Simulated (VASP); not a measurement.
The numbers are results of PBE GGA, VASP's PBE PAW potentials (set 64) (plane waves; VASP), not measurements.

The input files of a VASP run:

KPOINTS:
```
Automatic mesh
0
G
6 6 6
0 0 0
```

**POSCAR**
```
PbTe
4.6412610
  0.0000000000   0.7071067669   0.7071067669
  0.7071067669   0.0000000000   0.7071067669
  0.7071067669   0.7071067669   0.0000000000
Te Pb
1 1
Direct
  0.5000000000   0.5000000000   0.5000000000
  0.0000000000   0.0000000000   0.0000000000
```

### INCAR
```
ALGO = Normal
EDIFF = 1E-7
ENCUT = 530
GGA = PE
IBRION = 6
ISIF = 3
ISMEAR = 0
LASPH = .TRUE.
LCHARG = .FALSE.
LMAXMIX = 4
LREAL = .FALSE.
LWAVE = .FALSE.
NELM = 100
NFREE = 2
NSW = 1
POTIM = 0.015
PREC = Accurate
SIGMA = 0.05
SYSTEM = PbTe
```

POTCAR, in this order: Te Pb_d (PBE.64 set). Program: vasp_std.

The resulting files:

### OUTCAR
```
 ion  position               nearest neighbor table
   1  0.500  0.500  0.500-   2 3.28   2 3.28   2 3.28   2 3.28   2 3.28   2 3.28
   2  0.000  0.000  0.000-   1 3.28   1 3.28   1 3.28   1 3.28   1 3.28   1 3.28
  LATTYP: Found a face centered cubic cell.
 ALAT       =     6.5637341202
 Subroutine PRICEL returns:
 Original cell was already a primitive cell.
 Subroutine GETGRP returns: Found 48 space group operations
The static configuration has the point symmetry O_h .
The dynamic configuration has the point symmetry O_h .
 Subroutine INISYM returns: Found 48 space group operations
 Subroutine IBZKPT returns following result:
 Found     16 irreducible k-points:

 Following reciprocal coordinates:
            Coordinates               Weight
  0.000000  0.000000  0.000000      1.000000
  0.166667  0.000000  0.000000      8.000000
  0.333333  0.000000  0.000000      8.000000
  0.500000  0.000000  0.000000      4.000000
  0.166667  0.166667  0.000000      6.000000
  0.333333  0.166667  0.000000     24.000000
  0.500000  0.166667  0.000000     24.000000
 -0.333333  0.166667  0.000000     24.000000
 -0.166667  0.166667  0.000000     12.000000
  0.333333  0.333333  0.000000      6.000000
  0.500000  0.333333  0.000000     24.000000
 -0.333333  0.333333  0.000000     12.000000
  0.500000  0.500000  0.000000      3.000000
  0.500000  0.333333  0.166667     24.000000
 -0.333333  0.333333  0.166667     24.000000
 -0.333333  0.500000  0.166667     12.000000
 Subroutine IBZKPT_HF returns following result:
   k-points           NKPTS =     16   k-points in BZ     NKDIM =     16   number of bands    NBANDS=     14
   number of dos      NEDOS =    301   number of ions     NIONS =      2
   total plane-waves  NPLWV =  46656
   dimension x,y,z NGX =    36 NGY =   36 NGZ =   36
   dimension x,y,z NGXF=    72 NGYF=   72 NGZF=   72
   ions per type =               1   1
   PREC   = accura    normal or accurate (medium, high low for compatibility)
...
```

OUTCAR:
```


   1 f  =    0.383139 THz     2.407335 2PiTHz   12.780150 cm-1     1.584536 meV

   2 f  =    0.383139 THz     2.407335 2PiTHz   12.780150 cm-1     1.584536 meV

   3 f  =    0.383139 THz     2.407335 2PiTHz   12.780150 cm-1     1.584536 meV

   4 f/i=    0.018289 THz     0.114911 2PiTHz    0.610044 cm-1     0.075636 meV

   5 f/i=    0.018289 THz     0.114911 2PiTHz    0.610044 cm-1     0.075636 meV

   6 f/i=    0.018289 THz     0.114911 2PiTHz    0.610044 cm-1     0.075636 meV

 ELASTIC MODULI CONTR FROM IONIC RELAXATION (kBar)
 Direction    XX          YY          ZZ          XY          YZ          ZX
 --------------------------------------------------------------------------------
 XX           0.0000      0.0000      0.0000      0.0000      0.0000      0.0000
 YY           0.0000      0.0000      0.0000      0.0000      0.0000      0.0000
 ZZ           0.0000      0.0000      0.0000      0.0000      0.0000      0.0000
 XY           0.0000      0.0000      0.0000      0.0000      0.0000      0.0000
 YZ           0.0000      0.0000      0.0000      0.0000      0.0000      0.0000
 ZX           0.0000      0.0000      0.0000      0.0000      0.0000      0.0000
 --------------------------------------------------------------------------------

 TOTAL ELASTIC MODULI (kBar)
 Direction    XX          YY          ZZ          XY          YZ          ZX
 --------------------------------------------------------------------------------
 XX        1059.5097     60.4426     60.4426      0.0000     -0.0000      0.0000
 YY          60.4426   1059.5097     60.4426     -0.0000      0.0000     -0.0000
 ZZ          60.4426     60.4426   1059.5097     -0.0000     -0.0000     -0.0000
 XY           0.0000     -0.0000     -0.0000    141.6758      0.0000      0.0000
 YZ          -0.0000      0.0000     -0.0000      0.0000    141.6758      0.0000
 ZX           0.0000     -0.0000     -0.0000      0.0000      0.0000    141.6758
 --------------------------------------------------------------------------------
```
(Selected blocks of OUTCAR.)

The compound is PbTe in the rock salt structure. It was relaxed first.
